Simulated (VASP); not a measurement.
Input of a VASP 6.6.1 run:

INCAR

```
PREC     = Accurate       # precision mode
ENCUT    = 520            # plane-wave cutoff, eV
EDIFF    = 1E-7           # SCF threshold, eV
ISMEAR   = 0              # smearing method
SIGMA    = 0.05           # smearing width, eV
LREAL    = F              # projectors in reciprocal space
LASPH    = T              # aspherical terms in the spheres
NELM     = 150            # most SCF steps
ALGO     = Fast           # electronic algorithm
ISIF     = 2              # what is computed and relaxed
LWAVE    = F              # write WAVECAR
LCHARG   = F              # write CHGCAR
ISPIN    = 2              # spin polarisation
MAGMOM   = 0 0 0 1        # initial moments
LORBIT   = 11             # projections on sites
LDIPOL   = T            
IDIPOL   = 3            
DIPOL    = 0.5 0.5 0.313
GGA      = PE             # functional
IVDW     = 12             # dispersion correction
NBANDS   = 26             # bands
```

The input KPOINTS:

```
Automatic mesh
0
Gamma
  9 9 1
```

POSCAR

```
SnHSeS
1.0
    3.6702597540      0.0000000000      0.0000000000
   -1.8351298770      3.1785381854      0.0000000000
    0.0000000000      0.0000000000     20.3330043968
Sn S Se H
1 1 1 1
Direct
    0.0000000000      0.0000000000      0.2826327887
    0.3333333333      0.6666666667      0.3606453947
    0.3333333333      0.6666666667      0.1967244939
    0.4444444444      0.5555555556      0.4127773856
```

Potentials or basis: VASP PAW PBE potentials, release 64 (Sn_d, S, Se, H).

Launch:

```console
$ cat potpaw_PBE.64/Sn_d/POTCAR potpaw_PBE.64/S/POTCAR potpaw_PBE.64/Se/POTCAR potpaw_PBE.64/H/POTCAR > POTCAR
$ mpirun -np 1 vasp_std > vasp.out
```

**Question.** Estimate the largest force.

**Answer.** 2.735 eV/Å.

**Question.** What does it give for the band gap on the k mesh?

**Answer.** None (metal or under the smearing width).

Forces in eV/Å, atoms in the order of the input:
```
Sn  -0.419  0.242 -2.331
S   -1.078  0.623 -0.116
Se   0.111 -0.064  0.230
H    1.387 -0.801  2.217
```

The PBE+D3(BJ) single point behind this (4 atoms in its input) took 7.4 min of wall time on one MPI rank of AMD EPYC 9R45 (Zen 5). The host was shared with other jobs.
